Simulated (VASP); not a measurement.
These are revPBE GGA, VASP's PBE PAW potentials (set 64) (plane waves; VASP 6.6.1) values and carry that method's errors.

Input for VASP

File POSCAR:
```
FeO
1
    4.5176949770     2.4600333463     2.4600333463
    2.4600333463     4.5176949770     2.4600333463
    2.4600333463     2.4600333463     4.5176949770
Fe O
2 2
Direct
  0.0000000000   0.0000000000   0.0000000000
  0.5000000000   0.5000000000   0.5000000000
  0.2500000000   0.2500000000   0.2500000000
  0.7500000000   0.7500000000   0.7500000000
```

**INCAR**
```
SYSTEM = FeO
PREC = Accurate; ENCUT = 520; LREAL = .FALSE.
LASPH = .TRUE.; ICHARG = 11
EDIFF = 1E-7; NELM = 100; ALGO = Normal
LMAXMIX = 4
ISMEAR = 0; SIGMA = 0.05
GGA = RE
MAGMOM = 3.4 -3.4 0.0 0.0
ISPIN = 2
LWAVE = .FALSE.; LCHARG = .FALSE.; LORBIT = 11
```

**KPOINTS**
```
k-points along high-symmetry lines
12
Line-mode
Reciprocal
  0.000000   0.000000   0.000000 ! GAMMA
  0.500000   0.500000   0.500000 ! T

  0.500000   0.500000   0.500000 ! T
  0.812500   0.187500   0.500000 ! H_2

  0.500000  -0.187500   0.187500 ! H_0
  0.500000   0.000000  -0.000000 ! L

  0.500000   0.000000  -0.000000 ! L
  0.000000   0.000000   0.000000 ! GAMMA

  0.000000   0.000000   0.000000 ! GAMMA
  0.343750  -0.343750  -0.000000 ! S_0

  0.656250  -0.000000   0.343750 ! S_2
  0.500000   0.000000   0.500000 ! F

  0.500000   0.000000   0.500000 ! F
  0.000000   0.000000   0.000000 ! GAMMA
```

POTCAR, in this order: Fe O (PBE.64 set). Program: vasp_std. Read from the step before: CHGCAR.

What VASP printed:

**OSZICAR**
```
       N       E                     dE             d eps       ncg     rms          rms(c)
DAV:   1     0.224536033210E+03    0.22454E+03   -0.13973E+04  6088   0.189E+03
DAV:   2     0.362248775804E+01   -0.22091E+03   -0.21425E+03  6122   0.392E+02
DAV:   3    -0.258173546458E+02   -0.29440E+02   -0.27144E+02  8326   0.142E+02
DAV:   4    -0.273307141588E+02   -0.15134E+01   -0.14855E+01  7056   0.344E+01
DAV:   5    -0.273699488091E+02   -0.39235E-01   -0.39150E-01  7674   0.510E+00
DAV:   6    -0.273711588031E+02   -0.12100E-02   -0.12096E-02  7664   0.819E-01
DAV:   7    -0.273711923575E+02   -0.33554E-04   -0.33553E-04  8058   0.110E-01
DAV:   8    -0.273711933283E+02   -0.97079E-06   -0.97056E-06  7306   0.154E-02
DAV:   9    -0.273711933743E+02   -0.45919E-07   -0.46068E-07  4284   0.238E-03
   1 F= -.27371193E+02 E0= -.27366488E+02  d E =-.941056E-02  mag=    -0.0000
```

**OUTCAR**
```



 magnetization (x)

# of ion       s       p       d       tot
------------------------------------------
    1        0.011  -0.005   3.422   3.429
    2       -0.011   0.005  -3.422  -3.429
    3        0.000   0.000   0.000   0.000
    4        0.000   0.000   0.000   0.000
--------------------------------------------------
tot          0.000   0.000   0.000   0.000
```
(Selected blocks of OUTCAR.)

### OUTCAR
```
 val. band max:        6.1425502470   @ k =   0.5568   0.4432   0.5000

 cond. band min:       6.1498253639   @ k =   0.6705   0.3295   0.5000



 spin component 1

 k-point     1 :       0.0000    0.0000    0.0000
  band No.  band energies     occupation
      1     -14.2645      1.00000
      2     -13.3724      1.00000
      3      -2.3868      1.00000
      4       0.7986      1.00000
      5       0.7986      1.00000
      6       2.0928      1.00000
      7       2.6824      1.00000
      8       2.9120      1.00000
      9       2.9120      1.00000
     10       3.0869      1.00000
     11       3.0869      1.00000
     12       4.0546      1.00000
     13       4.0547      1.00000
     14       5.7000      1.00000
     15       6.2185      0.02003
     16       6.2186      0.01992
     17       7.0270      0.00000
     18       7.9542      0.00000

 k-point     2 :       0.0455    0.0455    0.0455
  band No.  band energies     occupation
      1     -14.2605      1.00000
      2     -13.3775      1.00000
      3      -2.3715      1.00000
      4       0.8028      1.00000
      5       0.8028      1.00000
      6       2.0175      1.00000
      7       2.7258      1.00000
      8       2.9097      1.00000
      9       2.9097      1.00000
     10       3.0620      1.00000
     11       3.0620      1.00000
     12       4.0827      1.00000
     13       4.0827      1.00000
     14       5.7112      1.00000
     15       6.2177      0.02118
     16       6.2178      0.02107
     17       7.0484      0.00000
     18       7.9491      0.00000

 k-point     3 :       0.0909    0.0909    0.0909
  band No.  band energies     occupation
      1     -14.2485      1.00000
      2     -13.3928      1.00000
      3      -2.3259      1.00000
      4       0.8151      1.00000
      5       0.8152      1.00000
      6       1.8356      1.00000
      7       2.8145      1.00000
      8       2.8972      1.00000
...
```

The density is held fixed in this step, so its total energy and stress have no physical meaning.

The compound is FeO in the rock salt, AFM-II order structure. It was relaxed first.
